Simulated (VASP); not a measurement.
Calculation: PBEsol GGA, VASP's PBE PAW potentials (set 64) (plane waves; VASP).

Input for VASP

### INCAR
```
ALGO = Normal
EDIFF = 1E-8
ENCUT = 520
GGA = PS
IBRION = 8
ISMEAR = 0
LASPH = .True.
LCHARG = .False.
LEPSILON = .True.
LMAXMIX = 6
LREAL = .False.
LWAVE = .False.
NELM = 100
NSW = 1
PREC = Accurate
SIGMA = 0.01
SYSTEM = EuO
```

POSCAR:
```
EuO
1
    0.0000000000     2.4488789181     2.4488789181
    2.4488789181     0.0000000000     2.4488789181
    2.4488789181     2.4488789181     0.0000000000
Eu O
1 1
Direct
  0.0000000000   0.0000000000   0.0000000000
  0.5000000000   0.5000000000   0.5000000000
```

File KPOINTS:
```
Automatic mesh
0
Gamma
9 9 9
0 0 0
```

POTCAR, in this order: Eu_2 O (PBE.64 set). Program: vasp_std.

Task: What will the output report for the number of irreducible k-points (NKPTS), number of bands (NBANDS), largest plane-wave count, number of space-group operations, FFT grid (NGX, NGY, NGZ)?

Result: 
| Property | Result |
|---|---|
| number of irreducible k-points (NKPTS) | 35 |
| number of bands (NBANDS) | 11 |
| largest plane-wave count | 809 |
| number of space-group operations | 48 |
| FFT grid (NGX, NGY, NGZ) | 28 × 28 × 28 |

The compound is EuO in the rock salt structure. It was relaxed first, which changed the volume by -13 %. The 4f electrons are frozen in the core of the lanthanide potential, so 4f levels, which can set the real gap, and their magnetism are missing.
